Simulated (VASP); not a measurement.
# LaAgS3 (Pm-3m) in VASP: further runs

One crystal, LaAgS3, is run at these levels: LDA; tasks: single point, relaxation of cell and atoms.

Program: VASP 6.6.1. These are calculated values, not measurements. Logs are shortened: lines on timing, memory, paths and dates and some standing lists are left out, and cuts for length are marked.

### Step 1. The structure

It takes space group Pm-3m (No. 221, cubic). The conventional cell has a = 4.705 Å, b = 4.705 Å, c = 4.705 Å, α = 90.00°, β = 90.00°, γ = 90.00°. Around La (site symmetry m-3m) lie 12 S at 3.33 Å. Ag (site symmetry m-3m) is surrounded by 6 S at 2.35 Å. Around S (site symmetry 4/mmm) lie 2 Ag at 2.35 Å.

The cell was built by a generator and needn't be a form met in nature.

### Step 2. Single point, LDA

INCAR

```
ALGO = Normal
EDIFF = 1E-6
ENCUT = 520
ISIF = 2
ISMEAR = -1
LASPH = T
LCHARG = T
LELF = T
LREAL = F
LVHAR = T
LWAVE = F
NBANDS = 28
NELM = 100
PREC = Accurate
SIGMA = 0.02
```

KPOINTS

```
k-points
0
Gamma
  4 4 4
```

POSCAR

```
LaAgS3
1.0
    4.7045597303      0.0000000000      0.0000000000
    0.0000000000      4.7045597303      0.0000000000
    0.0000000000      0.0000000000      4.7045597303
La Ag S
1 1 3
Direct
    0.0000000000      0.0000000000      0.0000000000
    0.5000000000      0.5000000000      0.5000000000
    0.5000000000      0.5000000000      0.0000000000
    0.5000000000      0.0000000000      0.5000000000
    0.0000000000      0.5000000000      0.5000000000
```

Potentials or basis: VASP PAW LDA potentials, release 64 (La, Ag, S).

On the command line:

```bash
$ cat potpaw_LDA.64/La/POTCAR potpaw_LDA.64/Ag/POTCAR potpaw_LDA.64/S/POTCAR > POTCAR
$ mpirun -np 1 vasp_std > vasp.out
```

OUTCAR:

```text
EDIFF = 1E-6
   ENCUT = 520
   ISIF = 2
   ISMEAR = -1
   LASPH = T
   LREAL = F
   NELM = 100
   PREC = Accurate

 ion  position               nearest neighbor table
   1  0.000  0.000  0.000-
   2  0.500  0.500  0.500-   3 2.35   4 2.35   5 2.35   3 2.35   4 2.35   5 2.35
   3  0.500  0.500  0.000-   2 2.35   2 2.35
   4  0.500  0.000  0.500-   2 2.35   2 2.35
   5  0.000  0.500  0.500-   2 2.35   2 2.35

  LATTYP: Found a simple cubic cell.
 ALAT       =     4.7045597303

  Lattice vectors:

 A1 = (   4.7045597303,   0.0000000000,   0.0000000000)
 A2 = (   0.0000000000,   4.7045597303,   0.0000000000)
 A3 = (   0.0000000000,   0.0000000000,   4.7045597303)

Analysis of symmetry for initial positions (statically):
=====================================================================
 Subroutine PRICEL returns:
 Original cell was already a primitive cell.

 Routine SETGRP: Setting up the symmetry group for a
 simple cubic supercell.

 Subroutine GETGRP returns: Found 48 space group operations
 (whereof 48 operations were pure point group operations)
 out of a pool of 48 trial point group operations.

The static configuration has the point symmetry O_h .

Analysis of symmetry for dynamics (positions and initial velocities):
=====================================================================
 Subroutine PRICEL returns:
 Original cell was already a primitive cell.

 Routine SETGRP: Setting up the symmetry group for a
 simple cubic supercell.

 Subroutine GETGRP returns: Found 48 space group operations
 (whereof 48 operations were pure point group operations)
 out of a pool of 48 trial point group operations.

The dynamic configuration has the point symmetry O_h .

 Subroutine INISYM returns: Found 48 space group operations
 (whereof 48 operations are pure point group operations),
 and found     1 'primitive' translations

----------------------------------------------------------------------------------------

                                     Primitive cell

  volume of cell :     104.1255

  direct lattice vectors                    reciprocal lattice vectors
     4.704559730  0.000000000  0.000000000     0.212559741  0.000000000  0.000000000
     0.000000000  4.704559730  0.000000000     0.000000000  0.212559741  0.000000000
     0.000000000  0.000000000  4.704559730     0.000000000  0.000000000  0.212559741

  length of vectors
     4.704559730  4.704559730  4.704559730     0.212559741  0.212559741  0.212559741

  position of ions in fractional coordinates (direct lattice)
     0.000000000  0.000000000  0.000000000
     0.500000000  0.500000000  0.500000000
     0.500000000  0.500000000  0.000000000
     0.500000000  0.000000000  0.500000000
     0.000000000  0.500000000  0.500000000

  ion indices of the primitive-cell ions
   primitive index   ion index
                 1           1
                 2           2
                 3           3
                 4           4
                 5           5

----------------------------------------------------------------------------------------

 KPOINTS: k-points

Automatic generation of k-mesh.
 Grid dimensions read from file:
 generate k-points for:    4    4    4

 Generating k-lattice:

  Cartesian coordinates                     Fractional coordinates (reciprocal lattice)
     0.053139935  0.000000000  0.000000000     0.250000000  0.000000000  0.000000000
     0.000000000  0.053139935  0.000000000     0.000000000  0.250000000  0.000000000
     0.000000000  0.000000000  0.053139935     0.000000000  0.000000000  0.250000000

  Length of vectors
     0.053139935  0.053139935  0.053139935

  Shift w.r.t. Gamma in fractional coordinates (k-lattice)
     0.000000000  0.000000000  0.000000000

 Subroutine IBZKPT returns following result:
 ===========================================

 Found     10 irreducible k-points:

 Following reciprocal coordinates:
            Coordinates               Weight
  0.000000  0.000000  0.000000      1.000000
  0.250000  0.000000  0.000000      6.000000
  0.500000  0.000000  0.000000      3.000000
  0.250000  0.250000  0.000000     12.000000
  0.500000  0.250000  0.000000     12.000000
  0.500000  0.500000  0.000000      3.000000
  0.250000  0.250000  0.250000      8.000000
  0.500000  0.250000  0.250000     12.000000
  0.500000  0.500000  0.250000      6.000000
  0.500000  0.500000  0.500000      1.000000
   k-points           NKPTS =     10   k-points in BZ     NKDIM =     10   number of bands    NBANDS=     28
   number of dos      NEDOS =    301   number of ions     NIONS =      5
   total plane-waves  NPLWV =  46656
   dimension x,y,z NGX =    36 NGY =   36 NGZ =   36
   dimension x,y,z NGXF=    72 NGYF=   72 NGZF=   72
   ions per type =               1   1   3
   NGX,Y,Z   is equivalent  to a cutoff of  12.72, 12.72, 12.72 a.u.
   NGXF,Y,Z  is equivalent  to a cutoff of  25.44, 25.44, 25.44 a.u.
 SYSTEM =  unknown system
   PREC   = accura    normal or accurate (medium, high low for compatibility)
   ISTART =      0    job   : 0-new  1-cont  2-samecut
   ICHARG =      2    charge: 1-file 2-atom 10-const
   ISPIN  =      1    spin polarized calculation?
   LNONCOLLINEAR =      F non collinear calculations
   LSORBIT =      F    spin-orbit coupling
   LASPH  =      T    aspherical Exc in radial PAW
   ENCUT  =  520.0 eV  38.22 Ry    6.18 a.u.   8.75  8.75  8.75*2*pi/ulx,y,z
   NELM   =    100;   NELMIN=  2; NELMDL= -5     # of ELM steps
   EDIFF  = 0.1E-05   stopping-criterion for ELM
   LREAL  =      F    real-space projection
   EDIFFG = 0.1E-04   stopping-criterion for IOM
   NSW    =      0    number of steps for IOM
   IBRION =     -1    ionic relax: 0-MD 1-quasi-New 2-CG
   NFREE  =      0    steps in history (QN), initial steepest desc. (CG)
   ISIF   =      2    stress and relaxation
   ISYM   =      2    0-nonsym 1-usesym 2-fastsym
   POTIM  = 0.5000    time-step for ionic-motion
   TEBEG  =    0.0;   TEEND  =   0.0 temperature during run
   PSTRESS=    0.0 pullay stress
   NELECT =      40.0000    total number of electrons
   NUPDOWN=      -1.0000    fix difference up-down
   EMIN   =  10.00;   EMAX   =-10.00  energy-range for DOS
   EFERMI =   0.00;   METHOD = LEGACY
   ISMEAR =    -1;   SIGMA  =   0.02  broadening in eV -4-tet -1-fermi 0-gaus
   EFERMI_NEDOS =   21; number of points for ismear=-14 and -15
   IALGO  =     38    algorithm
   IMIX   =      4    mixing-type and parameters
     AMIX     =   0.40;   BMIX     =  1.00
     AMIX_MAG =   1.60;   BMIX_MAG =  1.00
  volume/ion in A,a.u.               =      20.83       140.53
  Fermi-wavevector in a.u.,A,eV,Ry     =   1.190079  2.248923 19.269773  1.416288
  Thomas-Fermi vector in A             =   2.326172
   LORBIT       =      0    0 simple, 1 ext, 2 COOP (PROOUT), +10 PAW based schemes
   GGA     = CA    functional components
   LHFCALC =     F    Hartree Fock is set to
   AEXX    =    0.0000 exact exchange contribution
   IVDW    =     0    specifies the selected vdW correction
   LEPSILON=     F    determine dielectric tensor
   LRPA    =     F    only Hartree local field effects (RPA)
 non-spin polarized calculation
  energy-cutoff  :      520.00
  volume of cell :      104.13
 maximum number of plane-waves:      2832
 NGX is ok and might be reduce to    36
   NGX = 17   NGY = 17   NGZ = 17

 number of electron      40.0000017 magnetization

 Free energy of the ion-electron system (eV)
  ---------------------------------------------------
  ext. energy  EPLUGINS =         0.00000000
  ---------------------------------------------------
  free energy    TOTEN  =       -27.27793048 eV

  energy without entropy =      -27.27420941  energy(sigma->0) =      -27.27606995

 E-fermi :   7.3752     XC(G=0): -10.7068

 val. band max:        7.3534192602   @ k =   0.5000   0.5000   0.2500
 cond. band min:       7.4428246730   @ k =   0.2500   0.2500   0.2500
 fundamental gap:      0.0894054128
 Fermi energy:         7.3751546056

 k-point     1 :       0.0000    0.0000    0.0000
  band No.  band energies     occupation
      1     -25.8093      2.00000
      2      -9.4383      2.00000
      3      -9.4383      2.00000
      4      -9.4383      2.00000
      5      -6.8237      2.00000
      6      -5.1388      2.00000
[... 20 lines left out ...]
     27       8.7727      0.00000
     28       8.9490      0.00000

 k-point     2 :       0.2500    0.0000    0.0000
  band No.  band energies     occupation
      1     -25.8072      2.00000
      2      -9.5656      2.00000
      3      -9.4304      2.00000
      4      -9.4304      2.00000
      5      -6.4742      2.00000
      6      -5.1436      2.00000
[... 20 lines left out ...]
     27       8.8459      0.00000
     28       8.8460      0.00000

 k-point     3 :       0.5000    0.0000    0.0000
  band No.  band energies     occupation
      1     -25.8051      2.00000
      2      -9.6798      2.00000
      3      -9.4225      2.00000
      4      -9.4225      2.00000
      5      -5.9843      2.00000
      6      -5.2959      2.00000
[... 20 lines left out ...]
     27       8.8436      0.00000
     28       8.8436      0.00000

 k-point     4 :       0.2500    0.2500    0.0000
  band No.  band energies     occupation
      1     -25.8052      2.00000
      2      -9.5583      2.00000
      3      -9.5141      2.00000
      4      -9.4225      2.00000
      5      -6.2056      2.00000
      6      -5.1381      2.00000
[... 144 lines left out ...]
     27       8.7490      0.00000
     28       8.8724      0.00000

 k-point     9 :       0.5000    0.5000    0.2500
  band No.  band energies     occupation
      1     -25.7992      2.00000
      2      -9.5557      2.00000
      3      -9.5557      2.00000
      4      -9.4654      2.00000
      5      -5.5095      2.00000
      6      -5.1002      2.00000
[... 20 lines left out ...]
     27       8.7829      0.00000
     28       9.6592      0.00000

 k-point    10 :       0.5000    0.5000    0.5000
  band No.  band energies     occupation
      1     -25.7974      2.00000
      2      -9.5229      2.00000
      3      -9.5229      2.00000
      4      -9.5229      2.00000
      5      -5.1820      2.00000
      6      -5.1820      2.00000
[... 20 lines left out ...]
     27       9.6925      0.00000
     28       9.6932      0.00000

------------------------ aborting loop because EDIFF is reached ----------------------------------------

  FORCE on cell =-STRESS in cart. coord.  units (eV):
  Direction    XX          YY          ZZ          XY          YZ          ZX
  --------------------------------------------------------------------------------------
  -------------------------------------------------------------------------------------
  Total       -0.0412681     -0.0412681     -0.0412681      0.0000000      0.0000000      0.0000000
  in kB       -0.6349920     -0.6349920     -0.6349920      0.0000000      0.0000000      0.0000000
  external PRESSURE =      -0.6349920 kB  Pullay stress =       0.0000000 kB

 VOLUME and BASIS-vectors are now :
 -----------------------------------------------------------------------------
  energy-cutoff  :      520.00
  volume of cell :      104.13
      direct lattice vectors                 reciprocal lattice vectors
     4.704559730  0.000000000  0.000000000     0.212559741  0.000000000  0.000000000
     0.000000000  4.704559730  0.000000000     0.000000000  0.212559741  0.000000000
     0.000000000  0.000000000  4.704559730     0.000000000  0.000000000  0.212559741

 POSITION                                       TOTAL-FORCE (eV/Angst)
 -----------------------------------------------------------------------------------
      0.00000      0.00000      0.00000         0.000000      0.000000      0.000000
      2.35228      2.35228      2.35228         0.000000      0.000000      0.000000
      2.35228      2.35228      0.00000         0.000000      0.000000      0.000000
      2.35228      0.00000      2.35228         0.000000      0.000000      0.000000
      0.00000      2.35228      2.35228         0.000000      0.000000      0.000000
 -----------------------------------------------------------------------------------
    total drift:                                0.000000      0.000000      0.000000

  FREE ENERGIE OF THE ION-ELECTRON SYSTEM (eV)
  ---------------------------------------------------
  free  energy   TOTEN  =       -27.2779304809 eV

  energy  without entropy=      -27.2742094101  energy(sigma->0) =      -27.27606995
```

Wall time 17 s (1 thread of Intel Xeon Platinum 8488C (Sapphire Rapids), shared host); peak memory 0.19 GiB.

What came out:

```
Free energy            : -27.2779 eV
Pressure               : -0.1 GPa
Band gap on the k mesh : none (metal or under the smearing width)
```

Levels at points of the mesh, in eV from the Fermi level:
```
           k point  band 18  band 19  band 20  band 21  band 22  band 23
(0.00, 0.00, 0.00)    -1.99    -0.89    -0.89    -0.89     0.95     0.95
(0.50, 0.00, 0.00)    -1.68    -1.60    -1.60    -1.44     1.19     1.26
(0.50, 0.50, 0.00)    -2.25    -2.25    -0.57     1.20     1.20     1.27
(0.50, 0.50, 0.50)    -0.47    -0.47     1.26     1.26     1.26     1.34
```

### Step 3. Relaxation of cell and atoms, LDA

This run uses another cell than the first one, of 30.39 Å³/atom, 1.459 times its volume.

INCAR

```
SYSTEM = LaAgS3
ALGO     = Normal         ! electronic algorithm
EDIFF    = 1E-6           ! SCF threshold, eV
EDIFFG   = -0.01          ! ionic threshold
ENCUT    = 600            ! plane-wave cutoff, eV
GGA      = CA             ! functional
IBRION   = 2              ! ionic algorithm
ISIF     = 3              ! what is computed and relaxed
ISMEAR   = -1             ! smearing method
LASPH    = .True.         ! aspherical terms in the spheres
LCHARG   = .False.        ! write CHGCAR
LREAL    = .False.        ! projectors in reciprocal space
LWAVE    = .False.        ! write WAVECAR
NELM     = 80             ! most SCF steps
NSW      = 100            ! ionic steps
PREC     = Accurate       ! precision mode
SIGMA    = 0.02           ! smearing width, eV
```

KPOINTS

```
k-points
0
Gamma
  4 4 4
  0 0 0
```

POSCAR: that of step 2 with these lines changed.

```diff
@@ -2,5 +2,5 @@
 1.0
-    4.7045597303      0.0000000000      0.0000000000
-    0.0000000000      4.7045597303      0.0000000000
-    0.0000000000      0.0000000000      4.7045597303
+    5.3361000000      0.0000000000      0.0000000000
+    0.0000000000      5.3361000000      0.0000000000
+    0.0000000000      0.0000000000      5.3361000000
 La Ag S
```

Potentials or basis: VASP PAW LDA potentials, release 64 (La, Ag, S).

On the command line:

```bash
$ cat potpaw_LDA.64/La/POTCAR potpaw_LDA.64/Ag/POTCAR potpaw_LDA.64/S/POTCAR > POTCAR
$ mpirun -np 1 vasp_std > vasp.out
```

It took 98 s on 1 thread of Intel Xeon Platinum 8488C (Sapphire Rapids), shared host; peak memory 0.32 GiB.

Results (log left out):

```
Free energy                            : -27.2815 eV
Relaxed volume                         : 20.82 Å³/atom
Relaxed cell                           : a = 4.704 Å, b = 4.704 Å, c = 4.704 Å, α = 90.00°, β = 90.00°, γ = 90.00°
Space group after relaxing (to 0.05 Å) : Pm-3m (No. 221)
Energy gained by relaxing              : 641.1 meV/atom
Ionic steps                            : 3
Pressure after relaxing                : 0.0 GPa
Band gap on the k mesh                 : none (metal or under the smearing width)
```

The path:
```tsv
step	energy change (eV)	largest force (eV/Å)	pressure (GPa)	volume (Å³)
1	0.0000	0.0000	-14.95	151.94
2	-3.0750	0.0000	6.95	97.72
3	-3.2055	0.0000	-0.01	104.10
```

Final structure:
```xyz
5
Lattice="4.7042 0.0000 0.0000 0.0000 4.7042 0.0000 0.0000 0.0000 4.7042" Properties=species:S:1:pos:R:3 pbc="T T T"
La    0.0000    0.0000    0.0000
Ag    2.3521    2.3521    2.3521
S     2.3521    2.3521    0.0000
S     2.3521    0.0000    2.3521
S     0.0000    2.3521    2.3521
```

Levels at points of the mesh, in eV from the Fermi level:
```tsv
k point	band 18	band 19	band 20	band 21	band 22	band 23
(0.00, 0.00, 0.00)	-1.99	-0.89	-0.89	-0.89	0.95	0.95
(0.50, 0.00, 0.00)	-1.68	-1.61	-1.61	-1.44	1.19	1.26
(0.50, 0.50, 0.00)	-2.25	-2.25	-0.57	1.20	1.20	1.27
(0.50, 0.50, 0.50)	-0.47	-0.47	1.26	1.26	1.26	1.34
```

Caveat: the volume moved by over 15 % at a fixed basis, so the end points are rough. Spin-orbit coupling is left out, which matters for the levels of La.
